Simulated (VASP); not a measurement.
Method: PBE GGA, VASP's PBE PAW potentials (set 64) (plane waves; VASP).

A VASP calculation is set up with these files.

**POSCAR**
```
NbC
1.0
  0.0000000000   2.2413057010   2.2413057010
  2.2413057010   0.0000000000   2.2413057010
  2.2413057010   2.2413057010   0.0000000000
Nb C
1 1
direct
  0.0000000000   0.0000000000   0.0000000000
  0.5000000000   0.5000000000   0.5000000000
```

### KPOINTS
```
Automatic mesh
0
Gamma
  14 14 14
```

INCAR:
```
SYSTEM = NbC
PREC = Accurate
ENCUT = 600
EDIFF = 1E-7
NELM = 100
ALGO = Normal
LREAL = .FALSE.
LASPH = .TRUE.
ISMEAR = 1
SIGMA = 0.1
GGA = PE
LMAXMIX = 4
LWAVE = .FALSE.
LCHARG = .FALSE.
ISIF = 2
```

POTCAR, in this order: Nb_sv C (PBE.64 set). Program: vasp_std.

The resulting files:

### OUTCAR
```
 ion  position               nearest neighbor table
   1  0.000  0.000  0.000-   2 2.24   2 2.24   2 2.24   2 2.24   2 2.24   2 2.24
   2  0.500  0.500  0.500-   1 2.24   1 2.24   1 2.24   1 2.24   1 2.24   1 2.24
  LATTYP: Found a face centered cubic cell.
 ALAT       =     4.4826114020
 Subroutine PRICEL returns:
 Original cell was already a primitive cell.
 Subroutine GETGRP returns: Found 48 space group operations
The static configuration has the point symmetry O_h .
The dynamic configuration has the point symmetry O_h .
 Subroutine INISYM returns: Found 48 space group operations
 Subroutine IBZKPT returns following result:
 Found    104 irreducible k-points:

 Following reciprocal coordinates:
            Coordinates               Weight
  0.000000  0.000000  0.000000      1.000000
  0.071429  0.000000  0.000000      8.000000
  0.142857  0.000000  0.000000      8.000000
  0.214286  0.000000  0.000000      8.000000
  0.285714  0.000000  0.000000      8.000000
  0.357143  0.000000  0.000000      8.000000
  0.428571  0.000000  0.000000      8.000000
  0.500000  0.000000  0.000000      4.000000
  0.071429  0.071429  0.000000      6.000000
  0.142857  0.071429  0.000000     24.000000
  0.214286  0.071429  0.000000     24.000000
  0.285714  0.071429  0.000000     24.000000
  0.357143  0.071429  0.000000     24.000000
  0.428571  0.071429  0.000000     24.000000
  0.500000  0.071429  0.000000     24.000000
 -0.428571  0.071429  0.000000     24.000000
 -0.357143  0.071429  0.000000     24.000000
 -0.285714  0.071429  0.000000     24.000000
 -0.214286  0.071429  0.000000     24.000000
 -0.142857  0.071429  0.000000     24.000000
 -0.071429  0.071429  0.000000     12.000000
  0.142857  0.142857  0.000000      6.000000
  0.214286  0.142857  0.000000     24.000000
  0.285714  0.142857  0.000000     24.000000
  0.357143  0.142857  0.000000     24.000000
  0.428571  0.142857  0.000000     24.000000
  0.500000  0.142857  0.000000     24.000000
 -0.428571  0.142857  0.000000     24.000000
 -0.357143  0.142857  0.000000     24.000000
 -0.285714  0.142857  0.000000     24.000000
 -0.214286  0.142857  0.000000     24.000000
 -0.142857  0.142857  0.000000     12.000000
  0.214286  0.214286  0.000000      6.000000
  0.285714  0.214286  0.000000     24.000000
  0.357143  0.214286  0.000000     24.000000
  0.428571  0.214286  0.000000     24.000000
  0.500000  0.214286  0.000000     24.000000
 -0.428571  0.214286  0.000000     24.000000
 -0.357143  0.214286  0.000000     24.000000
 -0.285714  0.214286  0.000000     24.000000
   k-points           NKPTS =    104   k-points in BZ     NKDIM =    104   number of bands    NBANDS=     12
   number of dos      NEDOS =    301   number of ions     NIONS =      2
   total plane-waves  NPLWV =  21952
   dimension x,y,z NGX =    28 NGY =   28 NGZ =   28
   dimension x,y,z NGXF=    56 NGYF=   56 NGZF=   56
   ions per type =               1   1
   PREC   = accura    normal or accurate (medium, high low for compatibility)
   ISTART =      0    job   : 0-new  1-cont  2-samecut
   ICHARG =      2    charge: 1-file 2-atom 10-const
   ISPIN  =      1    spin polarized calculation?
   LNONCOLLINEAR =      F non collinear calculations
   LSORBIT =      F    spin-orbit coupling
   INIWAV =      1    electr: 0-lowe 1-rand  2-diag
   ENCUT  =  600.0 eV  44.10 Ry    6.64 a.u.   6.33  6.33  6.33*2*pi/ulx,y,z
   NELM   =    100;   NELMIN=  2; NELMDL= -5     # of ELM steps
   EDIFF  = 0.1E-06   stopping-criterion for ELM
   LREAL  =      F    real-space projection
   NLSPLINE    = F    spline interpolate recip. space projectors
   LMAXMIX     =    4 max onsite mixed and CHGCAR
...
```

### OSZICAR
```
       N       E                     dE             d eps       ncg     rms          rms(c)
DAV:   1     0.164575723860E+03    0.16458E+03   -0.10104E+04  2504   0.159E+03
DAV:   2    -0.134756216994E+02   -0.17805E+03   -0.17060E+03  2780   0.527E+02
DAV:   3    -0.236262566278E+02   -0.10151E+02   -0.96748E+01  3648   0.101E+02
DAV:   4    -0.242897463387E+02   -0.66349E+00   -0.65980E+00  3784   0.260E+01
DAV:   5    -0.243185938054E+02   -0.28847E-01   -0.28538E-01  3828   0.442E+00    0.130E+01
DAV:   6    -0.206861464296E+02    0.36324E+01   -0.19533E+01  3896   0.388E+01    0.389E+00
DAV:   7    -0.205513012361E+02    0.13485E+00   -0.79616E-01  3612   0.962E+00    0.229E+00
DAV:   8    -0.205489884143E+02    0.23128E-02   -0.12030E-01  3388   0.383E+00    0.668E-01
DAV:   9    -0.205461283646E+02    0.28600E-02   -0.23461E-02  3360   0.122E+00    0.312E-01
DAV:  10    -0.205464785279E+02   -0.35016E-03   -0.15610E-03  3816   0.486E-01    0.119E-01
DAV:  11    -0.205463854344E+02    0.93094E-04   -0.59388E-04  3056   0.182E-01    0.251E-02
DAV:  12    -0.205463857332E+02   -0.29880E-06   -0.40611E-05  3816   0.973E-02    0.934E-03
DAV:  13    -0.205463851801E+02    0.55306E-06   -0.21555E-06  3904   0.138E-02    0.617E-03
DAV:  14    -0.205463853388E+02   -0.15864E-06   -0.55311E-07  3108   0.140E-02    0.536E-03
DAV:  15    -0.205463852946E+02    0.44134E-07   -0.41212E-08  1648   0.365E-03
   1 F= -.20546385E+02 E0= -.20546104E+02  d E =-.843142E-03
```

File OUTCAR:
```
------------------------ aborting loop because EDIFF is reached ----------------------------------------
  FORCE on cell =-STRESS in cart. coord.  units (eV):
  Direction    XX          YY          ZZ          XY          YZ          ZX
  --------------------------------------------------------------------------------------
  Total       -0.0120726     -0.0120726     -0.0120726      0.0000000      0.0000000     -0.0000000
  in kB       -0.8589693     -0.8589693     -0.8589693      0.0000000      0.0000000     -0.0000000
  external PRESSURE =      -0.8589693 kB  Pullay stress =       0.0000000 kB
  volume of cell :       22.52
      direct lattice vectors                 reciprocal lattice vectors
     0.000000000  2.241305701  2.241305701    -0.223084249  0.223084249  0.223084249
     2.241305701  0.000000000  2.241305701     0.223084249 -0.223084249  0.223084249
     2.241305701  2.241305701  0.000000000     0.223084249  0.223084249 -0.223084249
  FREE ENERGIE OF THE ION-ELECTRON SYSTEM (eV)
  ---------------------------------------------------
  free  energy   TOTEN  =       -20.5463852946 eV

  energy  without entropy=      -20.5455421527  energy(sigma->0) =      -20.54610425
```
(Selected blocks of OUTCAR.)

The compound is NbC in the rock salt structure. It was relaxed first. The electron count is odd and the run is not spin-polarised, which forces a metal.
